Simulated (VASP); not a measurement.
Calculation: PBE GGA, VASP's PBE PAW potentials (set 64) (plane waves; VASP).

VASP ran on this input.

INCAR:
```
ALGO = Normal
EDIFF = 1E-6
EDIFFG = -0.02
ENCUT = 500
GGA = PE
IBRION = 2
ISIF = 3
ISMEAR = 1
LASPH = .TRUE.
LCHARG = .FALSE.
LMAXMIX = 4
LREAL = .FALSE.
LWAVE = .FALSE.
NELM = 100
NSW = 40
PREC = Accurate
PSTRESS = 450
SIGMA = 0.1
SYSTEM = MoSe2
```

File KPOINTS:
```
Automatic
0
G
12 12 3
0 0 0
```

### POSCAR
```
MoSe2
1
    1.5091516091    -2.6139385443     0.0000000000
    1.5091516091     2.6139385443    -0.0000000000
   -0.0000000000     0.0000000000    11.3058135959
Mo Se
2 4
Direct
  0.3333330000   0.6666670000   0.2500000000
  0.6666670000   0.3333330000   0.7500000000
  0.3333330000   0.6666670000   0.9001134722
  0.6666670000   0.3333330000   0.4001134722
  0.6666670000   0.3333330000   0.0998865278
  0.3333330000   0.6666670000   0.5998865278
```

POTCAR, in this order: Mo_sv Se (PBE.64 set). Program: vasp_std.

Task: What will the output report for the number of irreducible k-points (NKPTS), largest plane-wave count, number of space-group operations, FFT grid (NGX, NGY, NGZ)?

Result: 
The number of irreducible k-points (NKPTS) comes out as 38 and the largest plane-wave count is 2333. The number of space-group operations is 24 and the FFT grid (NGX, NGY, NGZ) is 24 × 24 × 84.

The compound is MoSe2 in the 2H layered structure. It was relaxed first under an external pressure of 45 GPa.
